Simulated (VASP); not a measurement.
Input of a VASP 6.6.1 run:

The input INCAR:

```
SYSTEM = SbWN
ALGO = Fast ; EDIFF = 1E-8
ENCUT = 520 ; GGA = PE
ISIF = 2 ; ISMEAR = -1
IVDW = 12 ; LASPH = .True.
LCHARG = .False. ; LEFG = .True.
LREAL = .False. ; LWAVE = .False.
NBANDS = 19 ; NELM = 100
PREC = Accurate ; SIGMA = 0.15
```

KPOINTS

```
k-points
0
Gamma
  15 15 15
  0 0 0
```

POSCAR

```
SbWN
1.0
    1.6953169651      0.9787917062      4.9797551593
   -1.6953169651      0.9787917062      4.9797551593
    0.0000000000     -1.9575834123      4.9797551593
Sb W N
1 1 1
Direct
    0.2309951099      0.2309951099      0.2309951099
    0.0432601017      0.0432601017      0.0432601017
    0.7257447884      0.7257447884      0.7257447884
```

Potentials or basis: VASP PAW PBE potentials, release 64 (Sb, W_sv, N).

Command:

```sh
$ cat potpaw_PBE.64/Sb/POTCAR potpaw_PBE.64/W_sv/POTCAR potpaw_PBE.64/N/POTCAR > POTCAR
$ mpirun -np 1 vasp_std > vasp.out
```

Q: Estimate the dispersion energy per atom.

A: -0.442 eV.

Q: What does it give for the largest force?

A: 0.032 eV/Å.

Q: Predict the band gap on the k mesh.

A: None (metal or under the smearing width).

Electric field gradients, principal values (V/Å²):
```tsv
atom	Vxx	Vyy	Vzz
1 Sb	88.398	88.398	-176.795
2 W	-120.231	-120.231	240.463
3 N	-11.722	-11.722	23.444
```

 The run has no spin-orbit coupling, so splittings on Sb, W are missing.

Time and hardware: the VASP run behind this (3 atoms in its input) took 10 min (wall time) on one MPI rank of Intel Xeon Platinum 8488C (Sapphire Rapids). The host was shared, so the time is rough.
